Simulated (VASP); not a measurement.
Computed with LDA (Ceperley-Alder, Perdew-Zunger), VASP's LDA PAW potentials (set 64) (plane waves; VASP).

VASP input:

### POSCAR
```
ZnTe
1
    0.0000000000     3.0017608734     3.0017608734
    3.0017608734     0.0000000000     3.0017608734
    3.0017608734     3.0017608734     0.0000000000
Zn Te
1 1
Direct
  0.0000000000   0.0000000000   0.0000000000
  0.2500000000   0.2500000000   0.2500000000
```

### KPOINTS
```
Automatic mesh
0
Gamma
8 8 8
0 0 0
```

### INCAR
```
ALGO = Normal
EDIFF = 1E-7
ENCUT = 520
ISIF = 2
ISMEAR = 0
LASPH = .TRUE.
LCHARG = .FALSE.
LMAXMIX = 4
LREAL = .FALSE.
LWAVE = .FALSE.
NELM = 100
PREC = Accurate
SIGMA = 0.05
SYSTEM = ZnTe
```

POTCAR, in this order: Zn Te (LDA.64 set). Program: vasp_std.

Question: What will the output report for the number of irreducible k-points (NKPTS), largest plane-wave count, number of space-group operations, FFT grid (NGX, NGY, NGZ)?

Answer: 
number of irreducible k-points (NKPTS): 29
largest plane-wave count: 1475
number of space-group operations: 24
FFT grid (NGX, NGY, NGZ): 32 × 32 × 32

The compound is ZnTe in the zinc blende structure. It was relaxed first.
